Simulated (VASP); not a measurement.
Level of theory: PBE GGA, VASP's PBE PAW potentials (set 64) (plane waves; VASP 6.6.1).

VASP ran on this input.

File POSCAR:
```
Dy
1
    3.5787290000     0.0000000000     0.0000000000
   -1.7893650000     3.0992700000     0.0000000000
    0.0000000000     0.0000000000     5.4816410000
Dy
2
Direct
  0.3333330000   0.6666670000   0.2500000000
  0.6666670000   0.3333330000   0.7500000000
```

File KPOINTS:
```
Automatic mesh
0
Gamma
9 9 5
0 0 0
```

**INCAR**
```
ALGO = Normal
EDIFF = 1E-6
ENCUT = 300
GGA = PE
ISIF = 2
ISMEAR = 0
ISPIN = 2
LASPH = .TRUE.
LCHARG = .FALSE.
LMAXMIX = 6
LORBIT = 11
LREAL = .FALSE.
LWAVE = .FALSE.
NELM = 100
PREC = Accurate
SIGMA = 0.1
SYSTEM = Dy
```

POTCAR, in this order: Dy (PBE.64 set). Program: vasp_std. The INCAR's line for the spin-polarised start is left out here.

At this cut-off the stress carries a Pulay error, which pulls relaxed volumes low. The run starts ferromagnetic, with equal parallel moments on both sites. The 4f electrons are treated as valence, without a Hubbard U or spin–orbit coupling: plain PBE describes such localised states poorly, and the moment is the spin part only.

### Question
What does the run give for the energy per atom (σ→0), cell moment, pressure, band gap (on the k-mesh)?

### Answer

```yaml
energy per atom (σ→0): -7.774 eV/atom
cell_moment: 9.57 μB
band gap (on the k-mesh): none (metal, semimetal or under 0.01 eV)
pressure: 2.46 GPa
```

**OSZICAR**
```
...
DAV:  28    -0.155808016153E+02    0.10539E-03   -0.36282E-04  6167   0.399E-01    0.113E-01
DAV:  29    -0.155808184735E+02   -0.16858E-04   -0.45279E-05  6368   0.611E-02    0.694E-02
DAV:  30    -0.155808274348E+02   -0.89613E-05   -0.34588E-05  5828   0.773E-02    0.123E-01
DAV:  31    -0.155808171163E+02    0.10318E-04   -0.14027E-05  5592   0.703E-02    0.804E-02
DAV:  32    -0.155808243686E+02   -0.72522E-05   -0.40905E-06  4753   0.259E-02    0.467E-02
DAV:  33    -0.155808258248E+02   -0.14562E-05   -0.20966E-06  2918   0.202E-02    0.231E-02
DAV:  34    -0.155808258824E+02   -0.57604E-07   -0.79664E-07  2635   0.109E-02
   1 F= -.15580826E+02 E0= -.15547752E+02  d E =-.661485E-01  mag=     9.5664
```

The structure comes from a computed database's Dy entry; how it stands against other phases isn't given here. The cell was not relaxed at this level.
